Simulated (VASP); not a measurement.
B2SbN, 4 atoms in the cell. Symmetry: R3m, No. 160, trigonal system. Conventional cell: a = 3.248 Å, b = 3.248 Å, c = 15.968 Å, α = 90.00°, β = 90.00°, γ = 120.00°. N (site symmetry 3m) is surrounded by 1 B at 1.53 Å. Sb (site symmetry 3m) has 4 B at 2.15 to 2.26 Å as nearest neighbours. B (site symmetry 3m) is surrounded by 3 N at 1.94 Å. B (site symmetry 3m) is surrounded by 1 N at 1.53 Å. The cell was built by a generator and needn't be a form met in nature.

```yaml
Program: VASP 6.6.1
Task: single point
Functional: LDA
Potentials_or_basis: VASP PAW LDA potentials, release 64 (N, Sb, B)
Cutoff: 520 eV
k_mesh: 8 × 8 × 8
Occupations: fermi-dirac, width 0.02 eV
Spin: no spin polarisation
Dipole_correction: no
Further_INCAR_settings: ALGO = Normal; EDIFF = 1e-07; NBANDS = 16
```

Potentials or basis: VASP PAW LDA potentials, release 64 (N, Sb, B).

Run with:

```console
$ cat potpaw_LDA.64/N/POTCAR potpaw_LDA.64/Sb/POTCAR potpaw_LDA.64/B/POTCAR > POTCAR
$ mpirun -np 1 vasp_std > vasp.out
```

Hardware: 1 thread of Intel(R) Xeon(R) Platinum 8559C (Emerald Rapids) (shared host).

Estimate the wall time of this run.

Run time: 86 s on 1 thread of Intel(R) Xeon(R) Platinum 8559C (Emerald Rapids) (shared host), peak memory 0.24 GiB. Counts: scf iterations 14, k points 65.
